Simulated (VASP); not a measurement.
These are PBE GGA, VASP's PBE PAW potentials (set 64) (plane waves; VASP 6.6.1) values and carry that method's errors.

The input files of a VASP run:

### INCAR
```
! general
SYSTEM  = In2O3
PREC    = Accurate
ENCUT   = 400
LREAL   = Auto
LASPH   = .TRUE.

! electronic loop
EDIFF   = 1E-6
NELM    = 100
ALGO    = Normal
LMAXMIX = 4

! smearing
ISMEAR  = 1
SIGMA   = 0.2

! functional
GGA     = PE

! ions
ISIF    = 2

! output
LWAVE   = .FALSE.
LCHARG  = .FALSE.
```

### POSCAR
```
In2O3
1
   -5.1485410000     5.1485410000     5.1485410000
    5.1485410000    -5.1485410000     5.1485410000
    5.1485410000     5.1485410000    -5.1485410000
In O
16 24
Direct
  0.5000000000   0.5000000000   0.5000000000
  0.5000000000   0.0000000000   0.0000000000
  0.0000000000   0.0000000000   0.5000000000
  0.0000000000   0.5000000000   0.0000000000
  0.2500000000   0.7165000000   0.4665000000
  0.7500000000   0.7835000000   0.0335000000
  0.4665000000   0.2500000000   0.7165000000
  0.0335000000   0.7500000000   0.7835000000
  0.7165000000   0.4665000000   0.2500000000
  0.7835000000   0.0335000000   0.7500000000
  0.7500000000   0.2835000000   0.5335000000
  0.2500000000   0.2165000000   0.9665000000
  0.5335000000   0.7500000000   0.2835000000
  0.9665000000   0.2500000000   0.2165000000
  0.2835000000   0.5335000000   0.7500000000
  0.2165000000   0.9665000000   0.2500000000
  0.5361000000   0.7737000000   0.5434000000
  0.7303000000   0.9927000000   0.9566000000
  0.7697000000   0.7263000000   0.2624000000
  0.9639000000   0.5073000000   0.2376000000
  0.5434000000   0.5361000000   0.7737000000
  0.9566000000   0.7303000000   0.9927000000
  0.2624000000   0.7697000000   0.7263000000
  0.2376000000   0.9639000000   0.5073000000
  0.7737000000   0.5434000000   0.5361000000
  0.9927000000   0.9566000000   0.7303000000
  0.7263000000   0.2624000000   0.7697000000
  0.5073000000   0.2376000000   0.9639000000
  0.4639000000   0.2263000000   0.4566000000
  0.2697000000   0.0073000000   0.0434000000
  0.2303000000   0.2737000000   0.7376000000
  0.0361000000   0.4927000000   0.7624000000
  0.4566000000   0.4639000000   0.2263000000
  0.0434000000   0.2697000000   0.0073000000
  0.7376000000   0.2303000000   0.2737000000
  0.7624000000   0.0361000000   0.4927000000
  0.2263000000   0.4566000000   0.4639000000
  0.0073000000   0.0434000000   0.2697000000
  0.2737000000   0.7376000000   0.2303000000
  0.4927000000   0.7624000000   0.0361000000
```

File KPOINTS:
```
Automatic mesh
0
Gamma
3 3 3
0 0 0
```

POTCAR, in this order: In_d O (PBE.64 set). Program: vasp_std.

At this cut-off the stress carries a Pulay error, which pulls relaxed volumes low. Unless said otherwise, spin-orbit coupling is left out, though it shifts the bands of the heavy elements here.

Predict the energy per atom (σ→0), pressure, largest force, band gap (on the k-mesh).

- energy per atom (σ→0) = -5.586 eV/atom
- band gap (on the k-mesh) = 0.92 eV
- pressure = -4.22 GPa
- largest force = 0.282 eV/Å

File OSZICAR:
```
...
DAV:   9    -0.223404324983E+03    0.76894E-01   -0.31218E-01  2384   0.294E+00    0.855E-01
DAV:  10    -0.223403358271E+03    0.96671E-03   -0.73922E-02  2288   0.149E+00    0.253E-01
DAV:  11    -0.223407681532E+03   -0.43233E-02   -0.10583E-02  2128   0.328E-01    0.202E-01
DAV:  12    -0.223408329912E+03   -0.64838E-03   -0.14386E-03  2568   0.157E-01    0.615E-02
DAV:  13    -0.223408313232E+03    0.16680E-04   -0.34871E-04  2608   0.664E-02    0.248E-02
DAV:  14    -0.223408327057E+03   -0.13825E-04   -0.32925E-05  2048   0.373E-02    0.117E-02
DAV:  15    -0.223408327343E+03   -0.28669E-06   -0.43214E-06  1544   0.810E-03
   1 F= -.22340833E+03 E0= -.22344958E+03  d E =0.123750E+00
```

The structure was generated: In2O3 was put into an ordered model structure, a phase also known from measurement. The cell was not relaxed at this level.
